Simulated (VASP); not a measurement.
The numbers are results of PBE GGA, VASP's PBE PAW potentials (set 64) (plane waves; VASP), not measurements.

A VASP calculation is set up with these files.

File POSCAR:
```
Hg4S3Se
1
    6.0665144676     0.0000000000     0.0000000000
    0.0000000000     6.0665144676     0.0000000000
    0.0000000000     0.0000000000     6.0665144676
Hg Se S
4 1 3
Direct
  0.9943089554   0.9943089554   0.9943089554
  0.5056910446   0.5056910446   0.9943089554
  0.5056910446   0.9943089554   0.5056910446
  0.9943089554   0.5056910446   0.5056910446
  0.2500000000   0.2500000000   0.2500000000
  0.7500000000   0.7500000000   0.2500000000
  0.7500000000   0.2500000000   0.7500000000
  0.2500000000   0.7500000000   0.7500000000
```

KPOINTS:
```
k-points along high-symmetry lines
15
Line-mode
Reciprocal
  0.000000   0.000000   0.000000 ! GAMMA
  0.000000   0.500000   0.000000 ! X

  0.000000   0.500000   0.000000 ! X
  0.500000   0.500000   0.000000 ! M

  0.500000   0.500000   0.000000 ! M
  0.000000   0.000000   0.000000 ! GAMMA

  0.000000   0.000000   0.000000 ! GAMMA
  0.500000   0.500000   0.500000 ! R

  0.500000   0.500000   0.500000 ! R
  0.000000   0.500000   0.000000 ! X

  0.500000   0.500000   0.500000 ! R
  0.500000   0.500000   0.000000 ! M
```

### INCAR
```
ENCUT=400   # plane-wave cut-off (eV)
LWAVE=.False.
PREC=Accurate
ALGO=Normal   # blocked Davidson
LASPH=.True.
SYSTEM=Hg4S3Se
NELM=100   # most electronic steps
LMAXMIX=6
GGA=PE   # PBE
LCHARG=.False.
LREAL=.False.   # projection in real space or not
ICHARG=11
ISMEAR=0
SIGMA=0.05
EDIFF=1E-6
```

POTCAR, in this order: Hg Se S (PBE.64 set). Program: vasp_std. Read from the step before: CHGCAR.

The resulting files:

File OUTCAR:
```
 ion  position               nearest neighbor table
   1  0.994  0.994  0.994-   6 2.61   7 2.61   8 2.61   5 2.69
   2  0.506  0.506  0.994-   6 2.61   7 2.61   8 2.61   5 2.69
   3  0.506  0.994  0.506-   6 2.61   7 2.61   8 2.61   5 2.69
   4  0.994  0.506  0.506-   6 2.61   7 2.61   8 2.61   5 2.69
   5  0.250  0.250  0.250-   1 2.69   2 2.69   3 2.69   4 2.69
   6  0.750  0.750  0.250-   1 2.61   2 2.61   3 2.61   4 2.61
   7  0.750  0.250  0.750-   1 2.61   2 2.61   3 2.61   4 2.61
   8  0.250  0.750  0.750-   1 2.61   2 2.61   3 2.61   4 2.61
  LATTYP: Found a simple cubic cell.
 ALAT       =     6.0665144676
 Subroutine PRICEL returns:
 Original cell was already a primitive cell.
 Subroutine GETGRP returns: Found 24 space group operations
The static configuration has the point symmetry C_3v.
 The point group associated with its full space group is T_d .
The dynamic configuration has the point symmetry C_3v.
 Subroutine INISYM returns: Found 24 space group operations
   k-points           NKPTS =     90   k-points in BZ     NKDIM =     90   number of bands    NBANDS=     43
   number of dos      NEDOS =    301   number of ions     NIONS =      8
   total plane-waves  NPLWV =  64000
   dimension x,y,z NGX =    40 NGY =   40 NGZ =   40
   dimension x,y,z NGXF=    80 NGYF=   80 NGZF=   80
   ions per type =               4   1   3
   PREC   = accura    normal or accurate (medium, high low for compatibility)
   ISTART =      0    job   : 0-new  1-cont  2-samecut
   ICHARG =     11    charge: 1-file 2-atom 10-const
   ISPIN  =      1    spin polarized calculation?
   LNONCOLLINEAR =      F non collinear calculations
   LSORBIT =      F    spin-orbit coupling
   INIWAV =      1    electr: 0-lowe 1-rand  2-diag
   ENCUT  =  400.0 eV  29.40 Ry    5.42 a.u.   9.89  9.89  9.89*2*pi/ulx,y,z
   NELM   =    100;   NELMIN=  2; NELMDL= -5     # of ELM steps
   EDIFF  = 0.1E-05   stopping-criterion for ELM
   LREAL  =      F    real-space projection
   NLSPLINE    = F    spline interpolate recip. space projectors
   LMAXMIX     =    6 max onsite mixed and CHGCAR
   VOSKOWN=      0    Vosko Wilk Nusair interpolation
   EDIFFG = 0.1E-04   stopping-criterion for IOM
   NSW    =      0    number of steps for IOM
...
```

### OSZICAR
```
       N       E                     dE             d eps       ncg     rms          rms(c)
DAV:   1     0.461110249191E+03    0.46111E+03   -0.29722E+04  7740   0.122E+03
DAV:   2     0.113672585422E+02   -0.44974E+03   -0.44063E+03  8725   0.325E+02
DAV:   3    -0.165495763477E+02   -0.27917E+02   -0.27706E+02  9029   0.774E+01
DAV:   4    -0.169725552932E+02   -0.42298E+00   -0.42034E+00  8725   0.930E+00
DAV:   5    -0.169803558359E+02   -0.78005E-02   -0.77951E-02  8828   0.125E+00
DAV:   6    -0.169805698660E+02   -0.21403E-03   -0.21397E-03  8700   0.205E-01
DAV:   7    -0.169805775038E+02   -0.76378E-05   -0.76376E-05  8873   0.360E-02
DAV:   8    -0.169805778216E+02   -0.31785E-06   -0.31792E-06  7171   0.689E-03
   1 F= -.16980578E+02 E0= -.16978489E+02  d E =-.417722E-02
```

File OUTCAR:
```
 val. band max:        1.2734579812   @ k =   0.0000   0.0000   0.0000

 cond. band min:       1.3214975527   @ k =   0.0000   0.0357   0.0000



 k-point     1 :       0.0000    0.0000    0.0000
  band No.  band energies     occupation
      1     -11.5050      2.00000
      2     -10.9715      2.00000
      3     -10.8799      2.00000
      4     -10.8799      2.00000
      5      -5.3904      2.00000
      6      -5.3904      2.00000
      7      -5.3904      2.00000
      8      -5.2195      2.00000
      9      -5.2195      2.00000
     10      -5.2195      2.00000
     11      -4.9081      2.00000
     12      -4.9081      2.00000
     13      -4.9081      2.00000
     14      -4.8705      2.00000
     15      -4.8705      2.00000
     16      -4.8705      2.00000
     17      -4.6720      2.00000
     18      -4.6720      2.00000
     19      -4.5528      2.00000
     20      -4.5528      2.00000
     21      -4.5528      2.00000
     22      -4.3677      2.00000
     23      -4.2996      2.00000
     24      -4.2996      2.00000
     25      -3.2975      2.00000
     26      -3.2975      2.00000
     27      -3.2975      2.00000
     28      -0.8197      2.00000
     29      -0.8197      2.00000
     30      -0.8197      2.00000
     31      -0.6570      2.00000
     32      -0.6570      2.00000
     33      -0.6570      2.00000
     34       0.5897      2.00000
     35       1.2735      1.54306
     36       1.2735      1.54306
     37       1.2735      1.54306
     38       4.2640      0.00000
     39       4.2640      0.00000
     40       4.2640      0.00000
     41       4.5660      0.00000
     42       4.8391      0.00000
     43       4.8391      0.00000

 k-point     2 :       0.0000    0.0357    0.0000
  band No.  band energies     occupation
      1     -11.5033      2.00000
      2     -10.9722      2.00000
      3     -10.8812      2.00000
      4     -10.8799      2.00000
      5      -5.3904      2.00000
      6      -5.3892      2.00000
...
```

The density is held fixed in this step, so its total energy and stress have no physical meaning. The lines "val. band max" and "cond. band min" don't bound a real gap: the 72 electrons fill 36 bands, and bands 36 and 37 touch at Γ in a partly filled threefold level, so the gap is zero here. Unless said otherwise, spin-orbit coupling is left out, though it shifts the bands of the heavy elements here.

The structure was generated: Hg4S3Se was put into an ordered model structure (P-43m), which need not be its known phase. It was relaxed first, which changed the volume by +8 %.
